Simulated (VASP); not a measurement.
Computed with PBEsol GGA, VASP's PBE PAW potentials (set 64) (plane waves; VASP).

The input files of a VASP run:

### POSCAR
```
YN(110) slab
3.4333370
  0.9999998942   0.0000000000   0.0000000000
  0.0000000000   1.4142134505   0.0000000000
  0.0000000000   0.0000000000   7.3469672558
Y N
6 6
Direct
  0.0000000000   0.0000000000   0.3339252517
  0.5000000000   0.5000000000   0.3944812417
  0.0000000000   0.0000000000   0.4679078078
  0.5000000000   0.5000000000   0.5320921922
  0.0000000000   0.0000000000   0.6055187583
  0.5000000000   0.5000000000   0.6660747483
  0.5000000000   0.0000000000   0.3916050292
  0.0000000000   0.5000000000   0.3376735740
  0.5000000000   0.0000000000   0.5295976228
  0.0000000000   0.5000000000   0.4704023772
  0.5000000000   0.0000000000   0.6623264260
  0.0000000000   0.5000000000   0.6083949708
```

INCAR:
```
ALGO=Normal
DIPOL=0.5 0.5 0.5
EDIFF=1E-6
ENCUT=450
GGA=PS
IDIPOL=3
ISMEAR=0
LASPH=T
LCHARG=F
LDIPOL=T
LMAXMIX=4
LORBIT=11
LREAL=F
LVHAR=T
LWAVE=F
NELM=100
NELMIN=4
PREC=Normal
SIGMA=0.05
SYSTEM=YN(110) slab
```

### KPOINTS
```
Automatic mesh
0
Gamma
6 4 1
0 0 0
```

POTCAR, in this order: Y_sv N (PBE.64 set). Program: vasp_std. Read from the step before: WAVECAR.

Problem. What does the run give for the energy per atom (σ→0)?

Solution. 
| Property | Result |
|---|---|
| energy per atom (σ→0) | -9.168 eV/atom |

OSZICAR:
```
       N       E                     dE             d eps       ncg     rms          rms(c)
DAV:   1    -0.110017337207E+03   -0.11002E+03   -0.29679E-05  1724   0.251E-02    0.126E-02
DAV:   2    -0.110017334371E+03    0.28361E-05   -0.16965E-05  1447   0.163E-02    0.416E-03
DAV:   3    -0.110017334229E+03    0.14148E-06   -0.28130E-06  1202   0.642E-03    0.220E-03
DAV:   4    -0.110017334205E+03    0.24665E-07   -0.31222E-07   911   0.266E-03
   1 F= -.11001733E+03 E0= -.11001733E+03  d E =-.162184E-12
```

The cell is a thin slab with vacuum, built from YN (rock salt): (110) face.
